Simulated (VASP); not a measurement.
These are PBEsol GGA, VASP's PBE PAW potentials (set 64) (plane waves; VASP) values and carry that method's errors.

The input files of a VASP run:

KPOINTS:
```
k-points along high-symmetry lines
15
Line-mode
Reciprocal
  0.000000   0.000000   0.000000 ! GAMMA
  0.500000   0.000000   0.500000 ! X

  0.500000   0.000000   0.500000 ! X
  0.625000   0.250000   0.625000 ! U

  0.375000   0.375000   0.750000 ! K
  0.000000   0.000000   0.000000 ! GAMMA

  0.000000   0.000000   0.000000 ! GAMMA
  0.500000   0.500000   0.500000 ! L

  0.500000   0.500000   0.500000 ! L
  0.500000   0.250000   0.750000 ! W

  0.500000   0.250000   0.750000 ! W
  0.500000   0.000000   0.500000 ! X
```

File POSCAR:
```
ZrS
1
   -0.0000000000     2.5843655198     2.5843655198
    2.5843655198     0.0000000000     2.5843655198
    2.5843655198     2.5843655198    -0.0000000000
Zr S
1 1
Direct
  0.0000000000   0.0000000000   0.0000000000
  0.5000000000   0.5000000000   0.5000000000
```

### INCAR
```
! general
SYSTEM  = ZrS
PREC    = Accurate
ENCUT   = 400   ! plane-wave cut-off (eV)
LREAL   = .FALSE.   ! projection in real space or not
LASPH   = .TRUE.
ICHARG  = 11   ! fixed density

! electronic loop
EDIFF   = 1E-7   ! SCF stop (eV)
NELM    = 100   ! most electronic steps
ALGO    = Normal
LMAXMIX = 4

! smearing
ISMEAR  = 0   ! Gaussian
SIGMA   = 0.05   ! width (eV)

! functional
GGA     = PS   ! PBEsol

! output
LWAVE   = .FALSE.
LCHARG  = .FALSE.
LORBIT  = 11
```

POTCAR, in this order: Zr_sv S (PBE.64 set). Program: vasp_std. Read from the step before: CHGCAR.

Output

OUTCAR:
```
 ion  position               nearest neighbor table
   1  0.000  0.000  0.000-   2 2.58   2 2.58   2 2.58   2 2.58   2 2.58   2 2.58
   2  0.500  0.500  0.500-   1 2.58   1 2.58   1 2.58   1 2.58   1 2.58   1 2.58
  LATTYP: Found a face centered cubic cell.
 ALAT       =     5.1687310396
 Subroutine PRICEL returns:
 Original cell was already a primitive cell.
 Subroutine GETGRP returns: Found 48 space group operations
The static configuration has the point symmetry O_h .
The dynamic configuration has the point symmetry O_h .
 Subroutine INISYM returns: Found 48 space group operations
   k-points           NKPTS =     90   k-points in BZ     NKDIM =     90   number of bands    NBANDS=     13
   number of dos      NEDOS =    301   number of ions     NIONS =      2
   total plane-waves  NPLWV =  13824
   dimension x,y,z NGX =    24 NGY =   24 NGZ =   24
   dimension x,y,z NGXF=    48 NGYF=   48 NGZF=   48
   ions per type =               1   1
   PREC   = accura    normal or accurate (medium, high low for compatibility)
   ISTART =      0    job   : 0-new  1-cont  2-samecut
   ICHARG =     11    charge: 1-file 2-atom 10-const
   ISPIN  =      1    spin polarized calculation?
   LNONCOLLINEAR =      F non collinear calculations
   LSORBIT =      F    spin-orbit coupling
   INIWAV =      1    electr: 0-lowe 1-rand  2-diag
   ENCUT  =  400.0 eV  29.40 Ry    5.42 a.u.   5.96  5.96  5.96*2*pi/ulx,y,z
   NELM   =    100;   NELMIN=  2; NELMDL= -5     # of ELM steps
   EDIFF  = 0.1E-06   stopping-criterion for ELM
   LREAL  =      F    real-space projection
   NLSPLINE    = F    spline interpolate recip. space projectors
   LMAXMIX     =    4 max onsite mixed and CHGCAR
   VOSKOWN=      0    Vosko Wilk Nusair interpolation
   EDIFFG = 0.1E-05   stopping-criterion for IOM
   NSW    =      0    number of steps for IOM
   NBLOCK =      1;   KBLOCK =      1    inner block; outer block
   IBRION =     -1    ionic relax: 0-MD 1-quasi-New 2-CG
   NFREE  =      0    steps in history (QN), initial steepest desc. (CG)
   ISIF   =      2    stress and relaxation
   ISYM   =      2    0-nonsym 1-usesym 2-fastsym
   TEIN   =    0.0    initial temperature
   TEBEG  =    0.0;   TEEND  =   0.0 temperature during run
   SMASS  =  -3.00    Nose mass-parameter (am)
   PSTRESS=    0.0 pullay stress
   NELECT =      18.0000    total number of electrons
   EFERMI =   0.00;   METHOD = LEGACY
   ISMEAR =     0;   SIGMA  =   0.05  broadening in eV -4-tet -1-fermi 0-gaus
   IALGO  =     38    algorithm
   LDIAG  =      T    sub-space diagonalisation (order eigenvalues)
   IMIX   =      4    mixing-type and parameters
     AMIX     =   0.40;   BMIX     =  1.00
     AMIX_MAG =   1.60;   BMIX_MAG =  1.00
     AMIN     =   0.10
   GGA     = PS    functional components
   VOSKOWN =     0    Vosko Wilk Nusair interpolation
   LHFCALC =     F    Hartree Fock is set to
   LHFONE  =     F    Hartree Fock one center treatment
   AEXX    =    0.0000 exact exchange contribution
   IVDW    =     0    specifies the selected vdW correction
   LEPSILON=     F    determine dielectric tensor
   LRPA    =     F    only Hartree local field effects (RPA)
  energy-cutoff  :      400.00
  volume of cell :       34.52
      direct lattice vectors                 reciprocal lattice vectors
     0.000000000  2.584365520  2.584365520    -0.193471085  0.193471085  0.193471085
     2.584365520  0.000000000  2.584365520     0.193471085 -0.193471085  0.193471085
     2.584365520  2.584365520  0.000000000     0.193471085  0.193471085 -0.193471085
 k-point     1 :   0.0000 0.0000 0.0000  plane waves:     609
 k-point     2 :   0.0357 0.0000 0.0357  plane waves:     613
 k-point     3 :   0.0714 0.0000 0.0714  plane waves:     617
 k-point     4 :   0.1071 0.0000 0.1071  plane waves:     613
 k-point     5 :   0.1429 0.0000 0.1429  plane waves:     613
 k-point     6 :   0.1786 0.0000 0.1786  plane waves:     621
 k-point     7 :   0.2143 0.0000 0.2143  plane waves:     633
 k-point     8 :   0.2500 0.0000 0.2500  plane waves:     632
 k-point     9 :   0.2857 0.0000 0.2857  plane waves:     632
 k-point    10 :   0.3214 0.0000 0.3214  plane waves:     628
...
```

OSZICAR:
```
       N       E                     dE             d eps       ncg     rms          rms(c)
DAV:   1     0.110667667683E+03    0.11067E+03   -0.86364E+03  2348   0.112E+03
DAV:   2    -0.104858889164E+02   -0.12115E+03   -0.11653E+03  2905   0.299E+02
DAV:   3    -0.153251646072E+02   -0.48393E+01   -0.47839E+01  3634   0.542E+01
DAV:   4    -0.154697685417E+02   -0.14460E+00   -0.14389E+00  3024   0.827E+00
DAV:   5    -0.154749176910E+02   -0.51491E-02   -0.51458E-02  3443   0.114E+00
DAV:   6    -0.154749775010E+02   -0.59810E-04   -0.59810E-04  3030   0.126E-01
DAV:   7    -0.154749783510E+02   -0.85001E-06   -0.85075E-06  3415   0.127E-02
DAV:   8    -0.154749783819E+02   -0.30942E-07   -0.29775E-07  2219   0.165E-03
   1 F= -.15474978E+02 E0= -.15473591E+02  d E =-.277541E-02
```

**OUTCAR**
```
 val. band max:       10.4609031465   @ k =   0.0357   0.0000   0.0357

 cond. band min:      10.4969059517   @ k =   0.2143   0.2143   0.2143



 k-point     1 :       0.0000    0.0000    0.0000
  band No.  band energies     occupation
      1     -38.5956      2.00000
      2     -16.5948      2.00000
      3     -16.5948      2.00000
      4     -16.5948      2.00000
      5      -4.8409      2.00000
      6       7.6720      2.00000
      7       7.6720      2.00000
      8       7.6720      2.00000
      9       9.7228      2.00000
     10       9.7228      2.00000
     11       9.7228      2.00000
     12      10.4474      1.67921
     13      10.4474      1.67921

 k-point     2 :       0.0357    0.0000    0.0357
  band No.  band energies     occupation
      1     -38.5951      2.00000
      2     -16.6003      2.00000
      3     -16.5965      2.00000
      4     -16.5965      2.00000
      5      -4.8167      2.00000
      6       7.4254      2.00000
      7       7.6143      2.00000
      8       7.6143      2.00000
      9       9.6816      2.00000
     10       9.8284      2.00000
     11       9.8284      2.00000
     12      10.4609      1.45874
     13      10.6781      0.00000

 k-point     3 :       0.0714    0.0000    0.0714
  band No.  band energies     occupation
      1     -38.5935      2.00000
      2     -16.6162      2.00000
      3     -16.6013      2.00000
      4     -16.6013      2.00000
      5      -4.7465      2.00000
      6       6.8723      2.00000
      7       7.4720      2.00000
      8       7.4720      2.00000
      9       9.5637      2.00000
     10      10.1127      2.00000
     11      10.1127      2.00000
     12      10.5010      0.60054
     13      11.1638      0.00000

 k-point     4 :       0.1071    0.0000    0.1071
  band No.  band energies     occupation
      1     -38.5908      2.00000
      2     -16.6410      2.00000
      3     -16.6091      2.00000
      4     -16.6091      2.00000
...
```

The density is held fixed in this step, so its total energy and stress have no physical meaning. The bands show a metal: the printed valence band maximum and conduction band minimum are only the sampled levels next to this run's Fermi level, and the space between them is no band gap. That Fermi level and the occupations are fitted to the k-points of the path alone; the metal's true Fermi level comes from the self-consistent run on a full mesh.

The structure was generated: ZrS was put into the rock salt type (Fm-3m), which need not be its known phase. It was relaxed first, which changed the volume by -38 %. VASP warned that the highest band is occupied, so more bands are needed.
